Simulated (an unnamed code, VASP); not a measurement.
## GaN in two plane-wave programs

Wanted: the spread between two codes on one cell, functional and k mesh. The cell is generated by rule, not measured, and may not be a known phase. The structure shown is the end of the unnamed-code relaxation below.

Method: plane waves, with VASP 6.6.1 beside it; LDA, in the unnamed code.

### Step 1. Set-up

It takes space group I-4m2 (No. 119, tetragonal). Conventional cell: a = 3.217 Å, b = 3.217 Å, c = 4.349 Å, α = 90.00°, β = 90.00°, γ = 90.00°. Ga has 4 N at 1.94 Å nearest. N has 4 Ga at 1.94 Å nearest. Farther neighbours and most contacts between anions are not listed.

### Step 2. The unnamed code: relaxation, LDA

The unnamed code runs on its default PAW (the set named soft_2) files.

This run makes the geometry at which the two programs are then compared.

The input, input.yaml:

```yaml
crystal:
  lattice:
    - [3.217, 0.0, 0.0]
    - [0.0, 3.217, 0.0]
    - [0.0, 0.0, 4.5503324789]
  atoms:
    - { symbol: Ga, position: [0.0, 0.0, 0.0] }
    - { symbol: "N", position: [0.5, 0.0, 0.25] }
    - { symbol: Ga, position: [0.5, 0.5, 0.5] }
    - { symbol: "N", position: [0.0, 0.5, 0.75] }
kpoints:
  mp_grid: { grid: [8, 8, 6] }
scf:
  occupations: { method: fixed }
  max_iter: 120
hamiltonian:
  xc: lda
output: {}
relax:
  f_tol: 0.01
  max_steps: 40
  cell: { fix: [a, b, angles] }
```

Run with:

```sh
dft run input.yaml --threads 4 --pin off --max-ram 10240MiB --backend cpu --events-out ev --progress --plain --runs-dir out
```

Numbers of over 12 decimals in the logs are rounded to 6 here.

Output:

```text
Engine: dft, x86_64-unknown-linux-gnu
Pseudopotentials: kind: paw
Pseudopotential: Ga, paw, valence charge 13, recommended cutoff 420 eV (normal), Ga.paw
Pseudopotential: N, paw, valence charge 5, recommended cutoff 420 eV (normal), N.paw
Functional definition: SPW92
  exchange = slater_x
  correlation = pw_c
Crystal: 4 atoms, lattice volume = 47.092 Å³
Basis set: ecut = 420 eV, 919 PW (Γ)
Bands: 22, of which v1, the nominal top of the filled ones, is band 18 counted from 1 (17 counted from 0)
Symmetry: 16 space group operations
Space group: I-4m2 (ITA 119), of the structure as read, at distance tolerance 3.6e-5 Å
k-points: 60 of 384 (time reversal used)
Non-local potential: Ga, projectors of the file, l = 0: 2, l = 1: 2, l = 2: 3, l = 3: 1
Non-local potential: N, projectors of the file, l = 0: 2, l = 1: 2, l = 2: 1
PAW form: soft (Blöchl's): semilocal exchange-correlation on the pseudo side does not see the compensation charge
PAW frozen core: Ga, regenerated for the run's functional, and the local potential with it (the file was generated under x = pbe(κ = 0.804, μ = 0.219515), c = pbe(β = 0.066725))
PAW frozen core: N, regenerated for the run's functional, and the local potential with it (the file was generated under x = pbe(κ = 0.804, μ = 0.219515), c = pbe(β = 0.066725))
PAW one-centre angular grid: Ga, 590 points (default); XC on 64 Gauss nodes
PAW one-centre angular grid: N, 110 points (default); XC on 64 Gauss nodes
Initial density: superposition of atomic densities (neutral atoms: chi_scale 0, normalization atom), corrected by the library's trained network
Initial wavefunctions: pseudopotential atomic-orbital guess
Functional: x = slater, c = lda
SCF iter   1: F=—  HF=-8164.085671 eV  |F-HF|=—  |Δ(HF+E_count)|=         —  Δρ=1.35e-2  dr2=8.38e-2  ethr=1.77e-3  ⟨swp⟩=4.3  Hψ=4583  notcnv=0  defer=81
preconditioner: auto → none  [insulator: Δε(μ)=1.436 eV  Ē_g=16.223 eV  n_scr=14 (ndim 8)  ℏωp=32.5 eV  f_vac=0.002  ε∞_Penn≈5.0]
SCF iter   2: F=—  HF=-8164.066961 eV  |F-HF|=—  |Δ(HF+E_count)|=   1.87e-2  Δρ=7.16e-3  dr2=1.79e-2  ethr=2.33e-4  ⟨swp⟩=2.2  Hψ=2349  notcnv=0  defer=120
SCF iter   3: F=—  HF=-8164.061652 eV  |F-HF|=—  |Δ(HF+E_count)|=   5.31e-3  Δρ=1.72e-3  dr2=5.65e-4  ethr=4.98e-5  ⟨swp⟩=2.0  Hψ=1841  notcnv=0  defer=120
SCF iter   4: F=—  HF=-8164.061431 eV  |F-HF|=—  |Δ(HF+E_count)|=   2.21e-4  Δρ=5.94e-4  dr2=5.20e-5  ethr=1.57e-6  ⟨swp⟩=2.8  Hψ=2455  notcnv=0  defer=116
SCF iter   5: F=—  HF=-8164.061401 eV  |F-HF|=—  |Δ(HF+E_count)|=   2.96e-5  Δρ=3.39e-5  dr2=2.46e-7  ethr=1.44e-7  ⟨swp⟩=2.0  Hψ=2304  notcnv=0
SCF iter   6: F=-8164.061401 eV  HF=-8164.061401 eV  |F-HF|=1.14e-8  |Δ(HF+E_count)|=   2.10e-8  Δρ=9.22e-6  dr2=1.85e-8  ethr=2.78e-10  ⟨swp⟩=4.0  Hψ=4796  notcnv=0
SCF 1 converged in 6 iterations: F = -8164.061401 eV  dr2 = 1.85e-8
  greatest PAW one-centre occupation: 0.995 electrons in one spin orbital (limit 2), on the Ga atom at site 2 (counted from 0), in its partial waves of l = 2
relax step   1: F+E_penalty+E_count = -8164.06140110 eV  Δ(F+E_penalty+E_count) = +0.000e0 eV  max|allowed force component| = 4.857e-17 eV/Å  Δτ_max = 0.0000 Å  P = -11.086 GPa  Ω = 47.092 Å³  fix = [a, b, alpha, beta, gamma]  reactions: a -11.074, b -11.074 GPa  (6 SCF iters, dr2 threshold 1.00e-7 eV, accepted)
[...]
relax step   4: F+E_penalty+E_count = -8164.14040289 eV  Δ(F+E_penalty+E_count) = +7.162e-5 eV  max|allowed force component| = 2.012e-16 eV/Å  Δτ_max = 0.0000 Å  P = -3.619 GPa  Ω = 45.063 Å³  energy of the carried Pulay correction = +7.988e-3 eV  fix = [a, b, alpha, beta, gamma]  reactions: a -5.428, b -5.428 GPa  (4 SCF iters, dr2 threshold 2.93e-8 eV, accepted)
[...]
relax step   5: F+E_penalty+E_count = -8164.13458788 eV  Δ(F+E_penalty+E_count) = +5.815e-3 eV  max|allowed force component| = 1.960e-16 eV/Å  Δτ_max = 0.0000 Å  P = -3.804 GPa  Ω = 45.063 Å³  fix = [a, b, alpha, beta, gamma]  reactions: a -5.554, b -5.554 GPa  stress off target by 3.05e-1 GPa on what of the cell is left free  SCF on the basis re-selected at this cell (its energy is not comparable with the rows above)  (6 SCF iters)
[...]
relax step   6: F+E_penalty+E_count = -8164.13486050 eV  Δ(F+E_penalty+E_count) = -2.726e-4 eV  max|allowed force component| = 2.914e-16 eV/Å  Δτ_max = 0.0000 Å  P = -3.584 GPa  Ω = 45.009 Å³  energy of the carried Pulay correction = +2.214e-4 eV  fix = [a, b, alpha, beta, gamma]  reactions: a -5.378, b -5.378 GPa  (4 SCF iters, dr2 threshold 2.33e-7 eV, accepted)
[...]
relax step   7: F+E_penalty+E_count = -8164.13464444 eV  Δ(F+E_penalty+E_count) = +2.161e-4 eV  max|allowed force component| = 2.671e-16 eV/Å  Δτ_max = 0.0000 Å  P = -3.589 GPa  Ω = 45.009 Å³  fix = [a, b, alpha, beta, gamma]  reactions: a -5.380, b -5.380 GPa  stress off target by 6.04e-3 GPa on what of the cell is left free  SCF on the basis re-selected at this cell (its energy is not comparable with the rows above)  (5 SCF iters)
basis re-selected at this cell: Δ(F+E_penalty+E_count) = +2.161e-4 eV, ΔP = -0.004 GPa vs the last step (what re-selecting the basis moved, of the pressure what is left beyond the Pulay correction that the steps carried, after the strain that the cell walked since its last selection, with what the two solves' SCF thresholds leave and, on support functions, any second-order correction that the steps lacked; it is no m [...]
SCF converged after 5 iterations
Free energy (F): -8164.134644 eV
Harris-Foulkes:  -8164.134644 eV  (|F-HF|=1.82e-12)
Internal energy: -8164.134644 eV  (E = F + TS)
E sigma→0 (E₀):  -8164.134644 eV
Fermi energy:    9.670880 eV
--- Per-component energies (eV) ---
  E_band       = -18.021586
  E_kinetic    = 494.340687
  E_local      = -3878.586637  (includes V_loc(G=0)·N_el)
  E_nonlocal   = 955.117357
  E_hartree    = 1780.706155
  E_xc         = -255.865441
  E_vxc        = -268.649554  (∫ρ·V_xc dr)
  E_paw        = -4069.989877  (= ΣΔE_a)
  E_vpaw       = -881.655749  (= ΣTr[D̂ρ^β])
  E_aug_tail   = 0.000031  (compensation charges beyond the density's cutoff)
  E_ewald      = -3193.473967
  E_core_change = 3.617048  (= ΣΔE_core)
  E_smearing   = -0.000000  (= −TS)
  E_closure    = -0.000000  (closes the sum)
  Σ components = -8164.134644   (vs F -8164.134644, Δ=0.00e0)
--- Forces (eV/Å), atoms counted from 1 ---
  atom   1  Ga    -0.00000000     0.00000000    -0.00000000
  atom   2  N      0.00000000    -0.00000000     0.00000000
  atom   3  Ga    -0.00000000     0.00000000    -0.00000000
  atom   4  N      0.00000000    -0.00000000     0.00000000
  max |Σ_I F_I| component: 9.71e-17 eV/Å
--- Stress (GPa, compression-positive) ---
       -5.379873       0.000000      -0.000000
        0.000000      -5.379873      -0.000000
        0.000000       0.000000      -0.006040
  P = ⅓ Tr σ = -3.5886 GPa (-35.886 kbar)
--- Relaxed structure (5 steps of the walk, 5 accepted, 2 SCFs on fresh bases) ---
  F+E_penalty+E_count = -8164.13464444 eV   max|allowed force component| = 2.671e-16 eV/Å   (the final SCF, on the basis selected at the relaxed cell)
  cell:  # Å, volume = 45.0087 Å³
    - [3.217, 0.0, 0]
    - [0.0, 3.217, 0]
    - [0, 0, 4.349050]
  atoms:
    - { symbol: Ga, position: [0, 0, 0] }
    - { symbol: N, position: [0.500000, 0, 0.250000] }
    - { symbol: Ga, position: [0.500000, 0.500000, 0.500000] }
    - { symbol: N, position: [0, 0.500000, 0.750000] }
```

Run time: 12 s. Hardware: 4 threads of Intel Xeon Platinum 8488C (Sapphire Rapids), shared host; peak memory 0.47 GiB.

### Step 3. VASP: single point, LDA

The same cell, functional (in two slightly different forms) and mesh now go to VASP, with its own data sets.

Lines of VASP's logs that name or quote its potential files are left out.

The input, INCAR:

```
SYSTEM = GaN
PREC = Accurate
ENCUT = 600
EDIFF = 1E-06
NELM = 120
ISMEAR = 0
SIGMA = 0.01
LREAL = .FALSE.
ALGO = Normal
GGA = CA
NBANDS = 24
LORBIT = 11
LWAVE = .FALSE.
LCHARG = .FALSE.
ISIF = 2
LASPH = .TRUE.
GGA_COMPAT = .FALSE.
EFERMI = MIDGAP
```

The input, POSCAR:

```
GaN
1.0
    3.2170000000      0.0000000000      0.0000000000
    0.0000000000      3.2170000000      0.0000000000
    0.0000000000      0.0000000000      4.3490495861
Ga N
2 2
Direct
    0.0000000000      0.0000000000      0.0000000000
    0.5000000000      0.5000000000      0.5000000000
    0.5000000000      0.0000000000      0.2500000000
    0.0000000000      0.5000000000      0.7500000000
```

The input, KPOINTS:

```
Automatic mesh
0
Gamma
8 8 6
0 0 0
```

The projector-augmented-wave data sets are Ga_d and N (LDA family, release 64).

Run with:

```sh
mpirun -np 1 vasp_std
```

Output:

```text
[banner, memory and clock lines left out]
running    1 mpi-ranks, on    1 nodes
 distrk:  each k-point on    1 cores,    1 groups
 distr:  one band on    1 cores,    1 groups

 POSCAR found type information on POSCAR GaN
 POSCAR found :  2 types and       4 ions
 LDA part: xc-table for (Slater(with rela. corr.)+CA(PZ))
 , standard interpolation
 POSCAR, INCAR and KPOINTS ok, starting setup
 FFT: planning ... GRIDC
 FFT: planning ... GRID_SOFT
 FFT: planning ... GRID
 WAVECAR not read
 entering main loop
       N       E                     dE             d eps       ncg     rms          rms(c)
DAV:   1     0.267575520526E+03    0.26758E+03   -0.19942E+04  3272   0.300E+03
DAV:   2    -0.492555960204E+00   -0.26807E+03   -0.25625E+03  3208   0.526E+02
DAV:   3    -0.310488238694E+02   -0.30556E+02   -0.30297E+02  3440   0.142E+02
DAV:   4    -0.319311312261E+02   -0.88231E+00   -0.88067E+00  3648   0.265E+01
DAV:   5    -0.319470869132E+02   -0.15956E-01   -0.15942E-01  3472   0.314E+00    0.106E+01
DAV:   6    -0.278806698753E+02    0.40664E+01   -0.12700E+01  4920   0.543E+01    0.309E+00
DAV:   7    -0.279226108262E+02   -0.41941E-01   -0.14045E+00  3000   0.909E+00    0.257E+00
DAV:   8    -0.278859902326E+02    0.36621E-01   -0.30043E-01  4848   0.626E+00    0.114E+00
DAV:   9    -0.278615841348E+02    0.24406E-01   -0.91556E-02  4720   0.482E+00    0.328E-01
DAV:  10    -0.278624503255E+02   -0.86619E-03   -0.63242E-03  3256   0.674E-01    0.123E-01
DAV:  11    -0.278621975867E+02    0.25274E-03   -0.14560E-03  4568   0.717E-01    0.442E-02
DAV:  12    -0.278622146648E+02   -0.17078E-04   -0.16445E-04  3072   0.853E-02    0.563E-02
DAV:  13    -0.278622222713E+02   -0.76065E-05   -0.50295E-06  3936   0.172E-02    0.704E-02
DAV:  14    -0.278622150010E+02    0.72703E-05   -0.13571E-06  2080   0.239E-02    0.595E-02
DAV:  15    -0.278622095613E+02    0.54397E-05   -0.35783E-06  2808   0.146E-02    0.513E-02
DAV:  16    -0.278622051520E+02    0.44093E-05   -0.24805E-06  2736   0.109E-02    0.394E-02
DAV:  17    -0.278621996604E+02    0.54916E-05   -0.52915E-06  3368   0.237E-02    0.231E-02
DAV:  18    -0.278621971626E+02    0.24979E-05   -0.53605E-06  3600   0.238E-02    0.689E-03
DAV:  19    -0.278621970198E+02    0.14282E-06   -0.19738E-06  1952   0.867E-03
   1 F= -.27862197E+02 E0= -.27862197E+02  d E =0.000000E+00
```

OUTCAR, selected parts (step 3):

```text
ion  position               nearest neighbor table
   1  0.000  0.000  0.000-   3 1.94   4 1.94   4 1.94   3 1.94
   2  0.500  0.500  0.500-   3 1.94   4 1.94   3 1.94   4 1.94
   3  0.500  0.000  0.250-   1 1.94   2 1.94   2 1.94   1 1.94
   4  0.000  0.500  0.750-   1 1.94   2 1.94   1 1.94   2 1.94

  LATTYP: Found a simple tetragonal cell.
 ALAT       =     3.2170000000
 C/A-ratio  =     1.3518960479

 Subroutine GETGRP returns: Found  8 space group operations
 (whereof  8 operations were pure point group operations)

The static configuration has the point symmetry D_2d.

 Found     60 irreducible k-points:

   k-points           NKPTS =     60   k-points in BZ     NKDIM =     60   number of bands    NBANDS=     24

   dimension x,y,z NGX =    28 NGY =   28 NGZ =   36
   dimension x,y,z NGXF=    56 NGYF=   56 NGZF=   72

   ENCUT  =  600.0 eV  44.10 Ry    6.64 a.u.   6.43  6.43  8.69*2*pi/ulx,y,z

   NELECT =      36.0000    total number of electrons

 k-points in reciprocal lattice and weights: Automatic mesh
   0.00000000  0.00000000  0.00000000       0.003
   0.12500000  0.00000000  0.00000000       0.010
   0.25000000  0.00000000  0.00000000       0.010
   0.37500000  0.00000000  0.00000000       0.010
   0.50000000  0.00000000  0.00000000       0.005
   0.12500000  0.12500000  0.00000000       0.010
   0.25000000  0.12500000  0.00000000       0.021
   0.37500000  0.12500000  0.00000000       0.021
   0.50000000  0.12500000  0.00000000       0.010
[...]
0.50000000  0.37500000  0.50000000       0.010
   0.50000000  0.50000000  0.50000000       0.003

 average (electrostatic) potential at core
       1 -64.5695       2 -64.5695       3 -61.8242       4 -61.8242

 E-fermi :   6.2105

 k-point     1 :       0.0000    0.0000    0.0000
  band No.  band energies     occupation
    ...
     14       2.2006      2.00000
     15       2.2006      2.00000
     16       5.1525      2.00000
     17       5.1525      2.00000
     18       5.3498      2.00000
     19       7.0712      0.00000
     20       8.2882      0.00000
     21      11.3042      0.00000
     22      15.3640      0.00000
     23      15.4910      0.00000
    ...

 k-point     2 :       0.1250    0.0000    0.0000
  band No.  band energies     occupation
    ...
     14       1.6047      2.00000
     15       2.3459      2.00000
     16       4.1431      2.00000
     17       5.0726      2.00000
     18       5.0940      2.00000
     19       7.9215      0.00000
     20       8.8541      0.00000
     21      11.8115      0.00000
     22      15.0045      0.00000
     23      15.5750      0.00000
    ...

 k-point     3 :       0.2500    0.0000    0.0000
  band No.  band energies     occupation
    ...
     14       0.8819      2.00000
     15       2.5458      2.00000
     16       2.7524      2.00000
     17       4.2878      2.00000
     18       4.8963      2.00000
     19       9.1845      0.00000
     20       9.8525      0.00000
     21      12.7884      0.00000
     22      14.2899      0.00000
     23      15.4810      0.00000
    ...

  Total       -1.2364704     -1.2364704      0.2523256      0.0000000      0.0000000      0.0000000
  in kB      -44.0147089    -44.0147089      8.9820477      0.0000000      0.0000000      0.0000000
  external PRESSURE =     -26.3491234 kB  Pullay stress =       0.0000000 kB

  energy-cutoff  :      600.00
  volume of cell :       45.01
      direct lattice vectors                 reciprocal lattice vectors
     3.217000000  0.000000000  0.000000000     0.310848617  0.000000000  0.000000000
     0.000000000  3.217000000  0.000000000     0.000000000  0.310848617  0.000000000
     0.000000000  0.000000000  4.349049586     0.000000000  0.000000000  0.229935295

 POSITION                                       TOTAL-FORCE (eV/Angst)
 -----------------------------------------------------------------------------------
      0.00000      0.00000      0.00000         0.000000      0.000000      0.000000
      1.60850      1.60850      2.17452         0.000000     -0.000000     -0.000000
      1.60850      0.00000      1.08726        -0.000000     -0.000000      0.000000
      0.00000      1.60850      3.26179        -0.000000     -0.000000      0.000000
 -----------------------------------------------------------------------------------
    total drift:                                0.000000      0.000000      0.000000

  FREE ENERGIE OF THE ION-ELECTRON SYSTEM (eV)
  ---------------------------------------------------
  free  energy   TOTEN  =       -27.8621970198 eV

  energy  without entropy=      -27.8621970198  energy(sigma->0) =      -27.86219702

 total charge
# of ion       s       p       d       tot
------------------------------------------
    1        0.802   0.928  10.186  11.915
    2        0.802   0.928  10.186  11.915
    3        1.207   2.494   0.000   3.701
    4        1.207   2.494   0.000   3.701
--------------------------------------------------
tot          4.017   6.845  20.371  31.233

[... 3 further parts left out ...]
```

The run ends at a pressure of -2.63 GPa.

### Step 4. Side by side

Known differences besides the potentials themselves: the two LDA forms differ slightly; fixed occupations in the unnamed code, narrow Gaussian smearing in VASP; the cutoff is 420 eV in the unnamed code and 600 eV in VASP; VASP's log shows a relativistic correction to its local exchange, the unnamed code's none; the unnamed code's pressure holds a Pulay correction, VASP's none. Total energies have different zeros and are not compared.

Both answers:

| quantity | unnamed code | VASP | difference |
| --- | --- | --- | --- |
| pressure (GPa) | -3.59 | -2.63 | -0.95 |
| gap on the k mesh (eV) | 1.706 | 1.721 | -0.016 |

A gap on the mesh is an upper bound, since the band edges may lie between its points.

### Step 5. Outcome

```yaml
difference_in_gap_on_the_k_mesh_single_point_lda: -0.016 eV
difference_in_pressure_single_point_lda: -0.95 GPa
```

The difference in pressure is -0.95 GPa (single point, LDA), at about the 1 GPa picked in this series as the mark of a large difference. Such differences can come from data sets, numerical settings and the points named under the comparisons, not from the functional's error against experiment.

[Lines on the potential files, build, host, timing and source positions are cut from VASP's logs without a mark.]

[Logs are printed without paths, hosts, clocks, repeated set-up lines and the standing remarks that a program may print on its own settings, such as how far it seeks lower states.]

[Hosts, paths, dates, database ids (printed as entryN), source tags and the programs' standing remarks are cut or masked in the printed files.]

[VASP runs that did not converge can be left out without a line of their own.]
